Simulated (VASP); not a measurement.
OSZICAR of a VASP run on SrO (relaxed from the rock salt structure, space group Fm-3m):

File OSZICAR:
```
       N       E                     dE             d eps       ncg     rms          rms(c)
DAV:   1     0.807232982681E+02    0.80723E+02   -0.10085E+04   840   0.154E+03
DAV:   2    -0.109420372265E+02   -0.91665E+02   -0.84420E+02  1116   0.276E+02
DAV:   3    -0.141965817293E+02   -0.32545E+01   -0.32380E+01  1116   0.501E+01
DAV:   4    -0.142800178007E+02   -0.83436E-01   -0.83404E-01  1056   0.767E+00
DAV:   5    -0.142830289263E+02   -0.30111E-02   -0.30110E-02  1136   0.106E+00    0.275E+01
DAV:   6    -0.122591054934E+02    0.20239E+01   -0.88098E+00   932   0.258E+01    0.302E+01
DAV:   7    -0.121793576725E+02    0.79748E-01   -0.39140E-01  1016   0.627E+00    0.179E+01
DAV:   8    -0.121549021906E+02    0.24455E-01   -0.11422E-01   964   0.370E+00    0.135E+00
DAV:   9    -0.121544312186E+02    0.47097E-03   -0.12247E-02  1180   0.970E-01    0.209E-01
DAV:  10    -0.121546204854E+02   -0.18927E-03   -0.79096E-04   916   0.306E-01    0.153E-01
DAV:  11    -0.121546309602E+02   -0.10475E-04   -0.75263E-05  1064   0.846E-02    0.452E-02
DAV:  12    -0.121546326547E+02   -0.16945E-05   -0.15137E-05  1000   0.383E-02    0.888E-03
DAV:  13    -0.121546324500E+02    0.20475E-06   -0.21199E-06   892   0.157E-02
   1 F= -.69802607E+01 E0= -.69802607E+01  d E =-.698026E+01
```

**Question.** Which electronic solver shows in the log?

**Answer.** It is blocked Davidson (ALGO = Normal, or the opening steps of other solvers). The INCAR had ALGO = Normal.

**Question.** Can the final energy be trusted as converged?

**Answer.** The run converged. It stopped with EDIFF = 1E-6, NELM = 100, NSW = 40 and EDIFFG = -0.02 after 1 ionic step (PBEsol GGA, plane waves, VASP's PBE PAW potentials (set 64)).

The structure was generated: SrO was put into the rock salt type (Fm-3m), its known phase at ambient pressure. This run relaxes it under an external pressure of 30 GPa (PSTRESS = 300), from a cell already relaxed at that pressure. The F in the last line is therefore the enthalpy, with the pressure–volume term added; the electronic energy itself is -12.1546 eV.
